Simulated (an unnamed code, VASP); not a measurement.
# TaO2: VASP beside the unnamed code

One calculation is typed for both programs; each brings its own data sets. How far apart do they land? The cell is taken from a series of runs on this material, whose earlier steps may have relaxed, scaled, displaced or heated it; both programs get it as it stands.

Main program and level: unnamed code; plane waves, with VASP 6.6.1 beside it; PBE.

## Step 1: Set-up

The cell holds 9 atoms: 3 Ta and 6 O. Its edges and angles: a = 2.976 Å, b = 7.874 Å, c = 28.700 Å, α = 90.0°, β = 90.0°, γ = 79.1°. It derives from TaO2. Vacuum lies along c.

Structure file:

```cif
data_structure
_symmetry_space_group_name_H-M 'P 1'
_symmetry_Int_Tables_number 1
_cell_length_a 2.9759
_cell_length_b 7.8736
_cell_length_c 28.7000
_cell_angle_alpha 90.000
_cell_angle_beta 90.000
_cell_angle_gamma 79.107
_cell_volume 660.36
loop_
_atom_site_label
_atom_site_type_symbol
_atom_site_fract_x
_atom_site_fract_y
_atom_site_fract_z
_atom_site_occupancy
Ta1 Ta 0.87391 0.22222 0.34843 1
Ta2 Ta 0.22972 0.55556 0.34843 1
Ta3 Ta 0.56303 0.88889 0.34843 1
O4 O 0.49149 0.11111 0.38959 1
O5 O 0.77214 0.44444 0.38959 1
O6 O 0.06971 0.77778 0.38959 1
O7 O 0.49149 0.11111 0.30728 1
O8 O 0.77214 0.44444 0.30728 1
O9 O 0.06971 0.77778 0.30728 1
```

## Step 2: VASP: single point, PBE

A single point takes one fixed geometry, so differences don't come from the geometry; what else differs is listed under the comparison.

Lines of VASP's logs that name or quote its potential files are left out.

Contents of INCAR:

```
SYSTEM = TaO2
PREC = Accurate
ENCUT = 520
EDIFF = 1E-06
NELM = 120
ISMEAR = 1
SIGMA = 0.15
LREAL = .FALSE.
ALGO = Normal
GGA = PE
NBANDS = 43
LASPH = .TRUE.
LORBIT = 11
LWAVE = .FALSE.
LCHARG = .FALSE.
ISIF = 2
LDIPOL = .TRUE.
IDIPOL = 3
DIPOL = 0.5 0.5 0.348
LVHAR = .TRUE.
GGA_COMPAT = .FALSE.
NELMDL = -8
KPAR = 2
```

Contents of POSCAR:

```
TaO2
1.0
    2.9759263965      0.0000000000      0.0000000000
    1.4879631982      7.7316835775      0.0000000000
    0.0000000000      0.0000000000     28.7000000000
Ta O
3 6
Direct
    0.8739135895      0.2222222222      0.3484320557
    0.2297198866      0.5555555556      0.3484320557
    0.5630334625      0.8888888889      0.3484320557
    0.4914886187      0.1111111111      0.3895865117
    0.7721362302      0.4444444444      0.3895865117
    0.0697082798      0.7777777778      0.3895865117
    0.4914886187      0.1111111111      0.3072775997
    0.7721362302      0.4444444444      0.3072775997
    0.0697082798      0.7777777778      0.3072775997
```

Contents of KPOINTS:

```
Automatic mesh
0
Gamma
12 12 1
0 0 0
```

The projector-augmented-wave data sets are Ta_pv and O (PBE family, release 64).

Launch:

```sh
mpirun -np 2 vasp_std
```

Numbers of over 12 decimals in the logs are rounded to 6 here.

Log:

```text
[banner, memory and clock lines left out]
running    2 mpi-ranks, on    1 nodes
 distrk:  each k-point on    1 cores,    2 groups
 distr:  one band on    1 cores,    1 groups

 POSCAR found type information on POSCAR TaO
 POSCAR found :  2 types and       9 ions
 LDA part: xc-table for (Slater+PW92), standard interpolation
 POSCAR, INCAR and KPOINTS ok, starting setup
 FFT: planning ... GRIDC
 FFT: planning ... GRID_SOFT
 FFT: planning ... GRID
 WAVECAR not read
 entering main loop
       N       E                     dE             d eps       ncg     rms          rms(c)
DAV:   1     0.640047294613E+03    0.64005E+03   -0.31835E+04  8172   0.122E+03
DAV:   2     0.762972934369E+01   -0.63242E+03   -0.61665E+03  9112   0.296E+02
DAV:   3    -0.966556176279E+02   -0.10429E+03   -0.10368E+03  7029   0.122E+02
DAV:   4    -0.100177257861E+03   -0.35216E+01   -0.34950E+01  8272   0.240E+01
DAV:   5    -0.100246366310E+03   -0.69108E-01   -0.68832E-01  7957   0.327E+00
DAV:   6    -0.100248599059E+03   -0.22327E-02   -0.22278E-02  8181   0.590E-01
DAV:   7    -0.100248694562E+03   -0.95503E-04   -0.95440E-04  8149   0.109E-01
DAV:   8    -0.100248698265E+03   -0.37032E-05   -0.37009E-05  7749   0.214E-02    0.486E+01
DAV:   9    -0.866762414895E+02    0.13572E+02   -0.87485E+01  7122   0.483E+01    0.212E+01
DAV:  10    -0.860452532270E+02    0.63099E+00   -0.10372E+01  7507   0.168E+01    0.126E+01
DAV:  11    -0.858344516787E+02    0.21080E+00   -0.13387E+00  8906   0.742E+00    0.126E+00
DAV:  12    -0.858154149448E+02    0.19037E-01   -0.31398E-01  8557   0.304E+00    0.521E-01
DAV:  13    -0.858115647315E+02    0.38502E-02   -0.37011E-02  7903   0.114E+00    0.281E-01
DAV:  14    -0.858115288959E+02    0.35836E-04   -0.54177E-03  8221   0.463E-01    0.124E-01
[...]
DAV:  22    -0.858121247385E+02   -0.48065E-04   -0.17528E-06  5634   0.523E-03    0.109E-03
DAV:  23    -0.858121679296E+02   -0.43191E-04   -0.98020E-07  5294   0.359E-03    0.888E-04
DAV:  24    -0.858121906169E+02   -0.22687E-04   -0.74401E-07  5364   0.221E-03    0.527E-04
DAV:  25    -0.858121995198E+02   -0.89030E-05   -0.21657E-07  5079   0.134E-03    0.254E-04
DAV:  26    -0.858122052873E+02   -0.57675E-05   -0.17146E-07  5073   0.939E-04    0.171E-04
DAV:  27    -0.858122077541E+02   -0.24668E-05   -0.44895E-08  4682   0.566E-04    0.132E-04
DAV:  28    -0.858122096578E+02   -0.19037E-05   -0.50447E-08  4790   0.511E-04    0.602E-05
DAV:  29    -0.858122101366E+02   -0.47877E-06   -0.12609E-08  3849   0.283E-04
   1 F= -.85812210E+02 E0= -.85810785E+02  d E =-.427493E-02
```

OUTCAR, selected parts (step 2):

```text
ion  position               nearest neighbor table
   1  0.874  0.222  0.348-   4 1.96   7 1.96   5 2.09   8 2.09   4 2.22   7 2.22   2 2.94   3 2.94
                             3 3.01   2 3.01
   2  0.230  0.556  0.348-   5 2.06   8 2.06   6 2.09   9 2.09   8 2.11   5 2.11   1 2.94   3 2.98
                             3 2.98   1 3.01
   3  0.563  0.889  0.348-   6 1.98   9 1.98   4 2.09   7 2.09   6 2.19   9 2.19   1 2.94   2 2.98
                             2 2.98   1 3.01
   4  0.491  0.111  0.390-   1 1.96   3 2.09   1 2.22
   5  0.772  0.444  0.390-   2 2.06   1 2.09   2 2.11
   6  0.070  0.778  0.390-   3 1.98   2 2.09   3 2.19
   7  0.491  0.111  0.307-   1 1.96   3 2.09   1 2.22
   8  0.772  0.444  0.307-   2 2.06   1 2.09   2 2.11
   9  0.070  0.778  0.307-   3 1.98   2 2.09   3 2.19

  LATTYP: Found a base centered orthorhombic cell.
 ALAT       =     2.9759263965
 B/A-ratio  =     5.1961524227
 C/A-ratio  =     9.6440557245

 Subroutine GETGRP returns: Found  2 space group operations
 (whereof  1 operations were pure point group operations)

The static configuration has the point symmetry C_1 .
 The point group associated with its full space group is C_1h.

 Found     74 irreducible k-points:

   k-points           NKPTS =     74   k-points in BZ     NKDIM =     74   number of bands    NBANDS=     43

   dimension x,y,z NGX =    24 NGY =   60 NGZ =  216
   dimension x,y,z NGXF=    48 NGYF=  120 NGZF=  432

   ENCUT  =  520.0 eV  38.22 Ry    6.18 a.u.   5.53 14.64 53.36*2*pi/ulx,y,z

   NELECT =      69.0000    total number of electrons

 k-points in reciprocal lattice and weights: Automatic mesh
   0.00000000  0.00000000  0.00000000       0.007
   0.08333333 -0.00000000  0.00000000       0.014
   0.08333333  0.08333333  0.00000000       0.014
   0.16666667 -0.00000000  0.00000000       0.014
   0.16666667  0.16666667  0.00000000       0.014
   0.25000000 -0.00000000  0.00000000       0.014
   0.25000000  0.25000000  0.00000000       0.014
   0.33333333 -0.00000000  0.00000000       0.014
   0.33333333  0.33333333  0.00000000       0.014
[...]
-0.08333333  0.50000000  0.00000000       0.014
   0.00000000  0.50000000  0.00000000       0.007

 dipolmoment           0.000000      0.000000      0.000002 electrons x Angstroem

 average (electrostatic) potential at core
       1 -48.4660       2 -48.4606       3 -48.4965       4 -80.8308       5 -80.6475
       6 -80.7690       7 -80.8308       8 -80.6475       9 -80.7690

 E-fermi :  -4.9547

 k-point     1 :       0.0000    0.0000    0.0000
  band No.  band energies     occupation
    ...
     31      -7.3514      2.00000
     32      -7.2073      2.00000
     33      -7.1055      2.00000
     34      -5.0440      1.83582
     35      -5.0069      1.55120
     36      -3.3800     -0.00000
     37      -1.8230      0.00000
     38      -1.3966      0.00000
     39      -1.3426      0.00000
     40      -1.1008      0.00000
    ...

 k-point     2 :       0.0833   -0.0000    0.0000
  band No.  band energies     occupation
    ...
     31      -7.3020      2.00000
     32      -7.1884      2.00000
     33      -7.0723      2.00000
     34      -5.1859      2.05159
     35      -5.0788      1.99325
     36      -3.3994     -0.00000
     37      -1.7479      0.00000
     38      -1.3104      0.00000
     39      -1.1410      0.00000
     40      -1.0903      0.00000
    ...

 k-point     3 :       0.0833    0.0833    0.0000
  band No.  band energies     occupation
    ...
     31      -7.3054      2.00000
     32      -7.1788      2.00000
     33      -7.0777      2.00000
     34      -5.1681      2.06182
     35      -5.0952      2.03452
     36      -3.4018     -0.00000
     37      -1.7483      0.00000
     38      -1.3070      0.00000
     39      -1.1423      0.00000
     40      -1.0910      0.00000
    ...

  Total        2.2281832      1.4342134      2.9773011      0.2099619      0.0000000      0.0000000
  in kB        5.4060907      3.4797353      7.2236249      0.5094163      0.0000000      0.0000000
  external PRESSURE =       5.3698170 kB  Pullay stress =       0.0000000 kB

  energy-cutoff  :      520.00
  volume of cell :      660.36
      direct lattice vectors                 reciprocal lattice vectors
     2.975926396  0.000000000  0.000000000     0.336029816 -0.064668968  0.000000000
     1.487963198  7.731683578  0.000000000     0.000000000  0.129337937  0.000000000
     0.000000000  0.000000000 28.700000000     0.000000000  0.000000000  0.034843206

 POSITION                                       TOTAL-FORCE (eV/Angst)
 -----------------------------------------------------------------------------------
      2.93136      1.71815     10.00000         1.073467      0.668836      0.000000
      1.51028      4.29538     10.00000        -0.245648      0.030567      0.000000
      2.99818      6.87261     10.00000        -0.563388      0.302812      0.000000
      1.62796      0.85908     11.18113        -0.705240     -0.299135      0.595703
      2.95914      3.43630     11.18113         0.028434      0.018111      0.323967
      1.36475      6.01353     11.18113         0.544591     -0.220084      0.409555
      1.62796      0.85908      8.81887        -0.705240     -0.299135     -0.595703
      2.95914      3.43630      8.81887         0.028434      0.018111     -0.323967
      1.36475      6.01353      8.81887         0.544591     -0.220084     -0.409555
 -----------------------------------------------------------------------------------
    total drift:                                0.000439     -0.002716      0.000079

  FREE ENERGIE OF THE ION-ELECTRON SYSTEM (eV)
  ---------------------------------------------------
  free  energy   TOTEN  =       -85.8122101366 eV

  energy  without entropy=      -85.8079352025  energy(sigma->0) =      -85.81078516

 vacuum level on the upper side and lower side of the slab         1.738         1.738

 total charge
# of ion       s       p       d       tot
------------------------------------------
    1        0.316   6.289   2.328   8.933
    2        0.305   6.277   2.288   8.869
    3        0.311   6.283   2.313   8.906
    4        1.576   3.454   0.000   5.030
    5        1.573   3.451   0.000   5.024
    6        1.575   3.450   0.000   5.025
    7        1.576   3.454   0.000   5.030
    8        1.573   3.451   0.000   5.024
    9        1.575   3.450   0.000   5.025
--------------------------------------------------
tot         10.379  39.559   6.928  56.866

[... 3 further parts left out ...]
```

This run has no spin polarisation. Its electron count is odd, so without a moment it is a metal by construction.

## Step 3: unnamed code: single point, PBE

The unnamed code runs on its default PAW (the set named soft_2) files.

The same cell, functional, mesh and smearing now go to the unnamed code, which takes its cutoff from its data sets.

Contents of input.yaml:

```yaml
crystal:
  lattice:
    - [2.9759263965, 0.0, 0.0]
    - [1.4879631982, 7.7316835775, 0.0]
    - [0.0, 0.0, 28.7]
  atoms:
    - { symbol: Ta, position: [0.8739135895, 0.2222222222, 0.3484320557] }
    - { symbol: Ta, position: [0.2297198866, 0.5555555556, 0.3484320557] }
    - { symbol: Ta, position: [0.5630334625, 0.8888888889, 0.3484320557] }
    - { symbol: O, position: [0.4914886187, 0.1111111111, 0.3895865117] }
    - { symbol: O, position: [0.7721362302, 0.4444444444, 0.3895865117] }
    - { symbol: O, position: [0.0697082798, 0.7777777778, 0.3895865117] }
    - { symbol: O, position: [0.4914886187, 0.1111111111, 0.3072775997] }
    - { symbol: O, position: [0.7721362302, 0.4444444444, 0.3072775997] }
    - { symbol: O, position: [0.0697082798, 0.7777777778, 0.3072775997] }
  periodic: [true, true, false]
kpoints:
  mp_grid: { grid: [12, 12, 1] }
hamiltonian:
  xc: pbe
scf:
  occupations: { method: methfessel_paxton, width: 0.15 }
output:
  forces: true
  stress: true
  eigenvalues: true
  write_density: true
  write_potential: true
  elf: true
  volumetric_format: npy
```

Launch:

```sh
dft run input.yaml --threads 8 --pin off --max-ram 14336MiB --backend cpu --events-out ev --progress --plain --runs-dir out
```

Log:

```text
Engine: dft, aarch64-unknown-linux-gnu
Pseudopotentials: kind: paw
Pseudopotential: Ta, paw, valence charge 13, recommended cutoff 420 eV (normal), Ta.paw
Pseudopotential: O, paw, valence charge 6, recommended cutoff 420 eV (normal), O.paw
Functional definition: PBE
  parameter kappa = 0.804
  parameter beta = 0.066725
  exchange = pbe_x(kappa = kappa, mu = beta*pi^2/3)
  correlation = pbe_c(beta = beta)
Crystal: 9 atoms, lattice volume = 660.356 Å³
Basis set: ecut = 420 eV, 12771 PW (Γ), exchange–correlation on 40×108×384 points (8 copies of the dense FFT grid, shifted against one another)
Bands: 47, of which v1, the nominal top of the filled ones, is band 38 counted from 1 (37 counted from 0)
Symmetry: 2 space group operations
Space group: Pm (ITA 6), of the structure as read, at distance tolerance 8.7e-5 Å
k-points: 74 of 144 (time reversal used)
Non-local potential: Ta, projectors of the file, l = 0: 3, l = 1: 2, l = 2: 2, l = 3: 1
Non-local potential: O, projectors of the file, l = 0: 2, l = 1: 2, l = 2: 1
PAW form: soft (Blöchl's): semilocal exchange-correlation on the pseudo side does not see the compensation charge
PAW one-centre angular grid: Ta, 590 points (default); XC on 64 Gauss nodes
PAW one-centre angular grid: O, 110 points (default); XC on 64 Gauss nodes
Initial density: superposition of atomic densities (neutral atoms: chi_scale 0, normalization atom), corrected by the library's trained network
Initial wavefunctions: pseudopotential atomic-orbital guess
Functional: x = pbe(κ = 0.804, μ = 0.219515), c = pbe(β = 0.066725)
SCF iter   1: F=—  HF=-33207.151718 eV  |F-HF|=—  |Δ(HF+E_count)|=         —  Δρ=3.71e-3  dr2=5.04e-2  ethr=1.77e-3  ⟨swp⟩=11.9  Hψ=24426  notcnv=0
preconditioner: auto → LDOS  [metal: Δε(μ)=0.005 eV  Ē_g=11.337 eV  σ=0.150 eV  W_gap=0.03  n_scr=64 (ndim 8)  ℏωp=10.3 eV  f_vac=0.814  D(μ)=4.91/eV (n_scr^D=24)  β→1.0]
SCF iter   2: F=—  HF=-33207.151665 eV  |F-HF|=—  |Δ(HF+E_count)|=   5.29e-5  S|Δr|=    0.00e0  Δρ=9.93e-4  dr2=5.70e-3  ethr=6.72e-5  ⟨swp⟩=3.6  Hψ=8930  notcnv=0  defer=2
SCF iter   3: F=—  HF=-33207.151546 eV  |F-HF|=—  |Δ(HF+E_count)|=   1.19e-4  S|Δr|=    0.00e0  Δρ=3.02e-4  dr2=1.21e-3  ethr=7.60e-6  ⟨swp⟩=3.4  Hψ=7782  notcnv=0  defer=2
SCF iter   4: F=—  HF=-33207.151528 eV  |F-HF|=—  |Δ(HF+E_count)|=   1.87e-5  S|Δr|=    0.00e0  Δρ=9.42e-5  dr2=5.12e-5  ethr=1.61e-6  ⟨swp⟩=3.0  Hψ=6260  notcnv=0  defer=2
SCF iter   5: F=—  HF=-33207.151673 eV  |F-HF|=—  |Δ(HF+E_count)|=   1.46e-4  S|Δr|=    0.00e0  Δρ=3.11e-5  dr2=2.14e-5  ethr=6.82e-8  ⟨swp⟩=4.5  Hψ=9527  notcnv=0  defer=1
SCF iter   6: F=—  HF=-33207.151674 eV  |F-HF|=—  |Δ(HF+E_count)|=   1.25e-6  S|Δr|=    0.00e0  Δρ=1.21e-5  dr2=3.28e-6  ethr=2.86e-8  ⟨swp⟩=2.1  Hψ=4473  notcnv=0  defer=1
SCF iter   7: F=—  HF=-33207.151675 eV  |F-HF|=—  |Δ(HF+E_count)|=   1.01e-6  S|Δr|=    0.00e0  Δρ=5.02e-6  dr2=3.40e-7  ethr=4.37e-9  ⟨swp⟩=2.9  Hψ=6604  notcnv=0  defer=1
SCF iter   8: F=-33207.151676 eV  HF=-33207.151676 eV  |F-HF|=1.80e-7  |Δ(HF+E_count)|=   2.19e-7  S|Δr|=    0.00e0  Δρ=2.21e-6  dr2=6.58e-8  ethr=1.33e-10  ⟨swp⟩=31.9  Hψ=48613  notcnv=0
SCF 1 converged in 8 iterations: F = -33207.151676 eV  dr2 = 6.58e-8
  greatest PAW one-centre occupation: 0.999 electrons in one spin orbital (limit 2), on the Ta atom at site 0 (counted from 0), in its partial waves of l = 0
WARN: The output density's exchange-correlation potential varies sharply where the density is thin. Do not read a vacuum level from v_tot or v_xc, or from such a field of the output density. On a cell that repeats whose density bears no net charge and no dipole along the vacuum's axis use v_es (v_loc + v_h of the components); under efield.dipole_correction with no amplitude use v_es + v_field, which holds any externa [...]
SCF converged after 8 iterations
Stability not checked: this state was not tested for a lower state beside it, because cold or Methfessel-Paxton smearing, or corrected tetrahedra, fill the levels in a way that the test cannot read (fill_not_monotonic; see scf.lower_state_search)
Free energy (F): -33207.151676 eV
Harris-Foulkes:  -33207.151676 eV  (|F-HF|=1.80e-7)
Internal energy: -33207.147360 eV  (E = F + TS)
E sigma→0 (E₀):  -33207.150597 eV
Entropy (-TS):   -0.004316 eV (-0.480 meV/atom)
Fermi energy:    -6.653533 eV
--- Per-component energies (eV) ---
  E_band       = -1934.521607
  E_kinetic    = 2146.757184
  E_local      = -138474.610360  (includes V_loc(G=0)·N_el)
  E_nonlocal   = 330.857061
  E_hartree    = 67895.495666
  E_xc         = -1096.925168
  E_vxc        = -1175.356465  (∫ρ·V_xc dr)
  E_paw        = -26138.045568  (= ΣΔE_a)
  E_vpaw       = -553.171654  (= ΣTr[D̂ρ^β])
  E_aug_tail   = 0.015102  (compensation charges beyond the density's cutoff)
  E_ewald      = 62129.308722
  E_smearing   = -0.004316  (= −TS)
  E_closure    = -0.000000  (closes the sum)
  Σ components = -33207.151676   (vs F -33207.151676, Δ=0.00e0)
--- Forces (eV/Å), atoms counted from 1 ---
  atom   1  Ta     0.96507380     0.63973349    -0.00000000
  atom   2  Ta    -0.23038458     0.02742091     0.00000000
  atom   3  Ta    -0.47583628     0.28278962     0.00000000
  atom   4  O     -0.65705975    -0.28275126     0.48663429
  atom   5  O      0.01776919     0.01640498     0.23726623
  atom   6  O      0.50986075    -0.20861497     0.31065397
  atom   7  O     -0.65705975    -0.28275126    -0.48663429
  atom   8  O      0.01776919     0.01640498    -0.23726623
  atom   9  O      0.50986075    -0.20861497    -0.31065397
  max |Σ_I F_I| component: 2.15e-5 eV/Å
--- 2D stress c σ (N/m, compression-positive) ---
        1.013997       0.141222       0.000000
        0.141222       0.490001       0.000000
        0.000000       0.000000       0.000000
  P = ½ c Tr σ = 0.7520 N/m
--- Band table (eV; the first three rows and the last of 74) ---
  k-point 0: bands = [... 34 lower, -8.9395, -8.8378, -6.7435, -6.7065, -5.0861, -3.5210, -3.0959, -3.0439, ... 5 higher]
  k-point 1: bands = [... 34 lower, -8.9412, -8.8334, -6.7363, -6.6608, -5.0887, -3.5370, -3.0948, -3.0010, ... 5 higher]
  k-point 2: bands = [... 34 lower, -8.9435, -8.8225, -6.6959, -6.5507, -5.1121, -3.5433, -3.0923, -2.9030, ... 5 higher]
  k-point 73: bands = [... 34 lower, -8.9906, -8.8696, -7.2502, -6.7697, -6.2997, -3.0212, -2.8748, -2.3514, ... 5 higher]
```

Elapsed: 41 s, on 8 threads of Arm Neoverse V2, shared host; peak memory 2.4 GiB.

## Step 4: Differences

Known differences besides the potentials themselves: the unnamed code cuts the interaction across the vacuum, VASP repeats the sheet with a dipole correction (LDIPOL); the data sets hold 75 valence electrons in the unnamed code (on its default PAW (the set named soft_2) files) and 69 in VASP; the cutoff is 420 eV in the unnamed code and 520 eV in VASP. Total energies have different zeros and are not compared.

Forces (eV/Å; atoms numbered as in POSCAR):

```csv
atom,"unnamed code x, y, z","VASP x, y, z"
Ta1,"0.965, 0.640, 0.000","1.073, 0.669, 0.000"
Ta2,"-0.230, 0.027, 0.000","-0.246, 0.031, 0.000"
Ta3,"-0.476, 0.283, 0.000","-0.563, 0.303, 0.000"
O4,"-0.657, -0.283, 0.487","-0.705, -0.299, 0.596"
O5,"0.018, 0.016, 0.237","0.028, 0.018, 0.324"
O6,"0.510, -0.209, 0.311","0.545, -0.220, 0.410"
O7,"-0.657, -0.283, -0.487","-0.705, -0.299, -0.596"
O8,"0.018, 0.016, -0.237","0.028, 0.018, -0.324"
O9,"0.510, -0.209, -0.311","0.545, -0.220, -0.410"
```

The forces differ by 57 meV/Å r.m.s., which is 13.0 % of the r.m.s. force of 0.438 eV/Å (both taken over all components). Where the cell holds vacuum, a pressure given here is an average over it and none of the material.

## Step 5: Outcome

| Item | Value |
| --- | --- |
| r.m.s. force difference (single point, PBE) | 13 % of the r.m.s. force |

In words: The r.m.s. force difference is 13 % of the r.m.s. force (single point, PBE), beyond the 3 % picked in this series as the mark of a large difference. The data sets hold unlike numbers of valence electrons (75 in the unnamed code and 69 in VASP), so part of the differences may come from the potentials. What causes the difference of the single point, PBE pair stays open here. How closely two codes agree says nothing of how well the functional describes the real material.

[Lines on the potential files, build, host, timing and source positions are cut from VASP's logs without a mark.]

[Logs are printed without paths, hosts, clocks, repeated set-up lines and the standing remarks that a program may print on its own settings, such as how far it seeks lower states.]

[Hosts, paths, dates, database ids (printed as entryN), source tags and the programs' standing remarks are cut or masked in the printed files.]

[VASP runs that did not converge can be left out without a line of their own.]
